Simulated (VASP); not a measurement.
These are LDA (Ceperley-Alder, Perdew-Zunger), VASP's LDA PAW potentials (set 64) (plane waves; VASP) values and carry that method's errors.

Input for VASP

### KPOINTS
```
Automatic mesh
0
Gamma
6 6 6
0 0 0
```

### INCAR
```
ALGO  =  Normal
EDIFF  =  1E-8
ENCUT  =  520
ISMEAR  =  0
LASPH  =  .TRUE.
LCHARG  =  .FALSE.
LEPSILON  =  .TRUE.
LMAXMIX  =  6
LREAL  =  .FALSE.
LWAVE  =  .FALSE.
NELM  =  100
PREC  =  Accurate
SIGMA  =  0.01
SYSTEM  =  WO3
```

File POSCAR:
```
WO3
1
    3.7896609186     0.0000000000     0.0000000000
    0.0000000000     3.7896609186     0.0000000000
    0.0000000000     0.0000000000     3.7896609186
W O
1 3
Direct
  0.0000000000   0.0000000000   0.0000000000
  0.0000000000   0.0000000000   0.5000000000
  0.5000000000   0.0000000000   0.0000000000
  0.0000000000   0.5000000000   0.0000000000
```

POTCAR, in this order: W_sv O (LDA.64 set). Program: vasp_std.

Output

OUTCAR:
```


 HEAD OF MICROSCOPIC STATIC DIELECTRIC TENSOR (INDEPENDENT PARTICLE, excluding Hartree and local field effects)
 ------------------------------------------------------
          11.877001    -0.000000     0.000000
           0.000000    11.877001     0.000000
          -0.000000    -0.000000    11.877001
 ------------------------------------------------------

 MACROSCOPIC STATIC DIELECTRIC TENSOR (including local field effects in DFT)
 ------------------------------------------------------
          11.620726     0.000000    -0.000000
           0.000000    11.620726    -0.000000
          -0.000000     0.000000    11.620726
 ------------------------------------------------------

 PIEZOELECTRIC TENSOR (including local field effects)  for field in x, y, z        (e  Angst)
          XX          YY          ZZ          XY          YZ          ZX
  --------------------------------------------------------------------------------
  x     0.00000     0.00000     0.00000     0.00000     0.00000     0.00000
  y     0.00000     0.00000     0.00000     0.00000     0.00000     0.00000
  z     0.00000     0.00000     0.00000     0.00000     0.00000     0.00000

 PIEZOELECTRIC TENSOR (including local field effects)  for field in x, y, z        (C/m^2)
          XX          YY          ZZ          XY          YZ          ZX
  --------------------------------------------------------------------------------
  x     0.00000     0.00000     0.00000     0.00000     0.00000     0.00000
  y     0.00000     0.00000     0.00000     0.00000     0.00000     0.00000
  z     0.00000     0.00000     0.00000     0.00000     0.00000     0.00000

 BORN EFFECTIVE CHARGES (including local field effects) (in |e|, cummulative output)
 ---------------------------------------------------------------------------------
 ion    1
    1    14.69777     0.00000    -0.00000
    2     0.00000    14.69777    -0.00000
    3     0.00000    -0.00000    14.69777
 ion    2
    1    -2.03800     0.00000    -0.00000
    2    -0.00000    -2.03800    -0.00000
    3    -0.00000     0.00000   -10.62177
 ion    3
    1   -10.62177    -0.00000     0.00000
    2    -0.00000    -2.03800     0.00000
    3    -0.00000     0.00000    -2.03800
 ion    4
    1    -2.03800     0.00000     0.00000
    2    -0.00000   -10.62177     0.00000
    3     0.00000     0.00000    -2.03800
```
(Selected blocks of OUTCAR.)

The dielectric response may not be converged in the k-mesh; for small gaps it tends to come out too large.

The structure comes from a computed database's WO3 entry (Pm-3m); how it stands against other phases isn't given here. It was relaxed first.
